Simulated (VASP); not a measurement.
These are PBEsol GGA, VASP's PBE PAW potentials (set 64) (plane waves; VASP) values and carry that method's errors.

VASP input:

### POSCAR
```
CaI2
1
    4.5289700000     0.0000000000     0.0000000000
   -2.2644850000     3.9222030000     0.0000000000
    0.0000000000     0.0000000000     7.2098300000
Ca I
1 2
Direct
 -0.0020500000  -0.0081540000  -0.0080400000
  0.3410020000   0.6819880000   0.2460570000
  0.6610480000   0.3261660000   0.7619820000
```

KPOINTS:
```
Automatic mesh
0
Gamma
5 5 3
0 0 0
```

### INCAR
```
ISMEAR  =  0   ! Gaussian
NELM  =  100
ALGO  =  Normal   ! blocked Davidson
SIGMA  =  0.01
LMAXMIX  =  4   ! l cut-off of mixed one-centre charges
GGA  =  PS
SYSTEM  =  CaI2
LCHARG  =  .FALSE.
LREAL  =  .FALSE.
LWAVE  =  .FALSE.
ISIF  =  2   ! forces and stress, cell fixed
ENCUT  =  300   ! plane-wave cut-off (eV)
PREC  =  Accurate
EDIFF  =  1E-6
LASPH  =  .TRUE.
```

POTCAR, in this order: Ca_sv I (PBE.64 set). Program: vasp_std.

Output of the run:

### OUTCAR
```
 ion  position               nearest neighbor table
   1  0.998  0.992  0.992-   3 3.08   3 3.09   3 3.11   2 3.15   2 3.16   2 3.27
   2  0.341  0.682  0.246-   1 3.15   1 3.16   1 3.27
   3  0.661  0.326  0.762-   1 3.08   1 3.09   1 3.11
  LATTYP: Found a hexagonal cell.
 ALAT       =     4.5289700000
 C/A-ratio  =     1.5919359148
 Subroutine PRICEL returns:
 Original cell was already a primitive cell.
 Subroutine GETGRP returns: Found  1 space group operations
The static configuration has the point symmetry C_1 .
The dynamic configuration has the point symmetry C_1 .
 Subroutine INISYM returns: Found  1 space group operations
 Subroutine IBZKPT returns following result:
 Found     38 irreducible k-points:

 Following reciprocal coordinates:
            Coordinates               Weight
  0.000000  0.000000  0.000000      1.000000
  0.200000  0.000000  0.000000      2.000000
  0.000000  0.200000  0.000000      2.000000
 -0.200000  0.200000  0.000000      2.000000
  0.400000  0.000000  0.000000      2.000000
  0.000000  0.400000  0.000000      2.000000
 -0.400000  0.400000  0.000000      2.000000
...
```

**OSZICAR**
```
       N       E                     dE             d eps       ncg     rms          rms(c)
DAV:   1     0.112434907947E+03    0.11243E+03   -0.79666E+03  1368   0.839E+02
DAV:   2    -0.433368726632E+01   -0.11677E+03   -0.11562E+03  1600   0.211E+02
DAV:   3    -0.102233868291E+02   -0.58897E+01   -0.58836E+01  1784   0.464E+01
DAV:   4    -0.105420686735E+02   -0.31868E+00   -0.31860E+00  2240   0.941E+00
DAV:   5    -0.105453319656E+02   -0.32633E-02   -0.32632E-02  1736   0.942E-01    0.465E+00
DAV:   6    -0.104804142095E+02    0.64918E-01   -0.13074E-01  1800   0.212E+00    0.266E+00
DAV:   7    -0.104746063544E+02    0.58079E-02   -0.15663E-01  1680   0.234E+00    0.578E-01
DAV:   8    -0.104768702340E+02   -0.22639E-02   -0.11099E-02  1744   0.722E-01    0.296E-01
DAV:   9    -0.104771820232E+02   -0.31179E-03   -0.66294E-04  2112   0.163E-01    0.928E-02
DAV:  10    -0.104773274093E+02   -0.14539E-03   -0.67363E-04  1704   0.136E-01    0.456E-02
DAV:  11    -0.104773337616E+02   -0.63523E-05   -0.48017E-05  1816   0.397E-02    0.338E-02
DAV:  12    -0.104773431286E+02   -0.93671E-05   -0.13012E-05  1776   0.193E-02    0.184E-02
DAV:  13    -0.104773576564E+02   -0.14528E-04   -0.20878E-05  1752   0.257E-02    0.473E-03
DAV:  14    -0.104773580173E+02   -0.36084E-06   -0.70440E-07  1496   0.460E-03
   1 F= -.10477358E+02 E0= -.10477358E+02  d E =-.552790E-16
```

File OUTCAR:
```
------------------------ aborting loop because EDIFF is reached ----------------------------------------
  FORCE on cell =-STRESS in cart. coord.  units (eV):
  Direction    XX          YY          ZZ          XY          YZ          ZX
  --------------------------------------------------------------------------------------
  Total       -0.5615406     -0.6707313     -0.3996286      0.0257228     -0.2265764     -0.0406860
  in kB       -7.0248526     -8.3908239     -4.9993386      0.3217915     -2.8344626     -0.5089803
  external PRESSURE =      -6.8050050 kB  Pullay stress =       0.0000000 kB
  volume of cell :      128.07
      direct lattice vectors                 reciprocal lattice vectors
     4.528970000  0.000000000  0.000000000     0.220800756  0.127479378  0.000000000
    -2.264485000  3.922203000  0.000000000     0.000000000  0.254958757  0.000000000
     0.000000000  0.000000000  7.209830000     0.000000000  0.000000000  0.138699526
 POSITION                                       TOTAL-FORCE (eV/Angst)
 -----------------------------------------------------------------------------------
      2.27367      3.89022      7.15186        -0.043855      0.090640      0.410299
      0.00004      2.67490      1.77403         0.008826     -0.111840     -0.263529
      2.25527      1.27929      5.49376         0.035029      0.021200     -0.146770
 -----------------------------------------------------------------------------------
    total drift:                                0.000038     -0.000269      0.000399
  FREE ENERGIE OF THE ION-ELECTRON SYSTEM (eV)
  ---------------------------------------------------
  free  energy   TOTEN  =       -10.4773580173 eV

  energy  without entropy=      -10.4773580173  energy(sigma->0) =      -10.47735802
```
(Selected blocks of OUTCAR.)

At this cut-off the stress carries a Pulay error, which pulls relaxed volumes low.

The structure comes from a computed database's CaI2 entry (P-3m1); how it stands against other phases isn't given here. The cell was not relaxed at this level, atoms are displaced from their ideal sites.
